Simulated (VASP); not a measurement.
# WO₃: convergence, ionisation energy of a molecule

WO₃, molecule in box, 4 atoms in the cell. HSE06; PAW potentials O, W_sv (PBE set). VASP 6.6.1.

Wanted: vertical ionisation energy within 0.03 eV.

Starting geometry: molecule relaxed first with PBE.

POSCAR of the starting run:
```
WO3
1.0
   12.6500000000      0.0000000000      0.0000000000
    0.0000000000     12.6500000000      0.0000000000
    0.0000000000      0.0000000000     12.6500000000
O W
3 1
Direct
    0.4548756668      0.5227272074      0.6045809936
    0.5590003586      0.4107569084      0.4464762735
    0.4409996414      0.5892430916      0.3954190064
    0.4420539692      0.4772877570      0.4753607059
```

The series start from vacuum between images (Å): 10; correction: IDIPOL 4 with LDIPOL; Cutoff ENCUT (eV): 525; SCF threshold EDIFF (eV): 1e-6; PREC: Accurate; LREAL: .FALSE.; ALGO: All; program: vasp_gam; NCORE: 1. Each series keeps the choices made before it, and each single choice may use up half of a tolerance. Times cover all steps of a run.

## Vacuum between images (Å)

| Vacuum between images (Å) | Vertical ionisation energy (eV) | Time (s) |
|---|---|---|
| 4 | 11.091 | 107 |
| 6 | 11.081 | 447 |
| 8 | 11.082 | 215 |
| 10 (reference) | 11.074 | 1006 |
| 13 | ran out of time | 1736 |

Chosen: 6, the loosest value from which every tighter one stays within half of the tolerance (runs without a result left aside).

The chosen value ran slower here than the next tighter one.

## Correction

| Correction | Vertical ionisation energy (eV) |
|---|---|
| IDIPOL 4 with LDIPOL | 11.081 |
| IDIPOL 4 alone | 11.088 |
| LMONO | 10.528 |
| kernel truncation, full padding | 11.077 |

Chosen: IDIPOL 4 with LDIPOL.

A joint check of all choices isn't shown.

## The input

INCAR.step1:
```
SYSTEM = WO3
ALGO     = All            ! electronic algorithm
DIPOL    = 0.5 0.5 0.5  
EDIFF    = 1E-6           ! SCF threshold, eV
ENCUT    = 525            ! plane-wave cutoff, eV
GGA      = PE             ! functional
HFSCREEN = 0.2            ! screening, 1/A
IDIPOL   = 4            
ISEARCH  = 1            
ISMEAR   = 0              ! smearing method
ISYM     = 0            
LASPH    = .True.         ! aspherical terms in the spheres
LCHARG   = .False.        ! write CHGCAR
LDIPOL   = .True.       
LHFCALC  = .True.         ! exact exchange
LREAL    = .False.        ! projectors in reciprocal space
LWAVE    = .False.        ! write WAVECAR
NELM     = 120            ! most SCF steps
PREC     = Accurate       ! precision mode
PRECFOCK = Fast         
SIGMA    = 0.01           ! smearing width, eV
```

INCAR.step2, as INCAR.step1 but for:
```
- NELM = 120
+ ISPIN = 2
+ MAGMOM = 0.25 0.25 0.25 0.25
+ NELECT = 31.0
+ NELM = 200
+ NUPDOWN = 1
```

KPOINTS:
```
Automatic mesh
0
Gamma
  1 1 1
  0 0 0
```

POSCAR:
```
WO3
1.0
    8.6500000000      0.0000000000      0.0000000000
    0.0000000000      8.6500000000      0.0000000000
    0.0000000000      0.0000000000      8.6500000000
O W
3 1
Direct
    0.4340089231      0.5332368986      0.6529421466
    0.5862837614      0.3694884268      0.4217254173
    0.4137162386      0.6305115732      0.3470578534
    0.4152581168      0.4667849856      0.4639668127
```

Commands (each step's output is kept before the next begins):
```
cat potpaw_PBE.64/O/POTCAR potpaw_PBE.64/W_sv/POTCAR > POTCAR
cp INCAR.step1 INCAR
mpirun -np 4 vasp_gam > vasp.out
rm WAVECAR CHG
cp INCAR.step2 INCAR
mpirun -np 4 vasp_gam > vasp.out
```

The chosen input took VASP 6.6.1 447 s on 4 cores (Intel Xeon 6975P-C (Granite Rapids)), a shared host.

## An input that fails: box far too small (2 A between images)

It runs to its end, but against the unchanged starting input it is off by 0.845 eV in the vertical ionisation energy.

Vacuum between images (Å): 10 becomes 2.

Changes against the starting input:
```
(POSCAR)
-   12.6500000000      0.0000000000      0.0000000000
-    0.0000000000     12.6500000000      0.0000000000
-    0.0000000000      0.0000000000     12.6500000000
+    4.6500000000      0.0000000000      0.0000000000
+    0.0000000000      4.6500000000      0.0000000000
+    0.0000000000      0.0000000000      4.6500000000
-    0.4548756668      0.5227272074      0.6045809936
-    0.5590003586      0.4107569084      0.4464762735
-    0.4409996414      0.5892430916      0.3954190064
-    0.4420539692      0.4772877570      0.4753607059
+    0.3772424054      0.5618277791      0.7845052835
+    0.6605063519      0.2572204068      0.3543924429
+    0.3394936481      0.7427795932      0.2154947165
+    0.3423618731      0.4382129302      0.4329705226
```
